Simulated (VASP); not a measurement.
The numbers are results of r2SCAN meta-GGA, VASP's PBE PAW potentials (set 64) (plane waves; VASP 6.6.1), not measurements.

The input files of a VASP run:

### INCAR
```
SYSTEM = C
PREC = Accurate
ENCUT = 620
EDIFF = 1E-6
NELM = 100
ALGO = Normal
LREAL = .FALSE.
LASPH = .TRUE.
ISMEAR = 0
SIGMA = 0.05
METAGGA = R2SCAN
LMIXTAU = .TRUE.
LWAVE = .FALSE.
LCHARG = .FALSE.
IBRION = 2
ISIF = 3
NSW = 40
EDIFFG = -0.02
PSTRESS = 100
```

### KPOINTS
```
Automatic
0
gamma
 10 10 4
0 0 0
```

POSCAR:
```
C
1
    1.2189059118    -2.1112062736     0.0000000000
    1.2189059118     2.1112062736    -0.0000000000
    0.0000000000     0.0000000000     5.9949239100
C
4
Direct
  0.0000000000   1.0000000000   0.2500000000
  1.0000000000   1.0000000000   0.7500000000
  0.3333330000   0.6666670000   0.2500000000
  0.6666670000   0.3333330000   0.7500000000
```

POTCAR, in this order: C (PBE.64 set). Program: vasp_std.

### Question
Predict the energy per atom (σ→0), without the pV term.

### Answer

```
Property                        Value
---------------------  --------------
energy per atom (σ→0)  -9.907 eV/atom
```

OSZICAR:
```
...
DAV:  14    -0.396285275691E+02   -0.17352E-01   -0.40729E-03  1036   0.864E-01    0.469E-02
DAV:  15    -0.396286066732E+02   -0.79104E-04   -0.93894E-05  1300   0.123E-01    0.989E-03
DAV:  16    -0.396286775997E+02   -0.70927E-04   -0.15794E-05  1148   0.546E-02    0.404E-03
DAV:  17    -0.396286756289E+02    0.19709E-05   -0.76997E-06  1112   0.421E-02    0.632E-03
DAV:  18    -0.396286837192E+02   -0.80904E-05   -0.13277E-05  1072   0.474E-02    0.145E-03
DAV:  19    -0.396286879781E+02   -0.42589E-05   -0.41800E-06  1052   0.290E-02    0.444E-04
DAV:  20    -0.396286885710E+02   -0.59298E-06   -0.11739E-07   676   0.489E-03
   1 F= -.37702921E+02 E0= -.37702921E+02  d E =-.377029E+02
```

The compound is C in the graphite structure. It was relaxed first under an external pressure of 10 GPa. F and E0 in the last line of the OSZICAR include the pV term from PSTRESS, so they are enthalpies of the cell; the energy per atom leaves that term out.
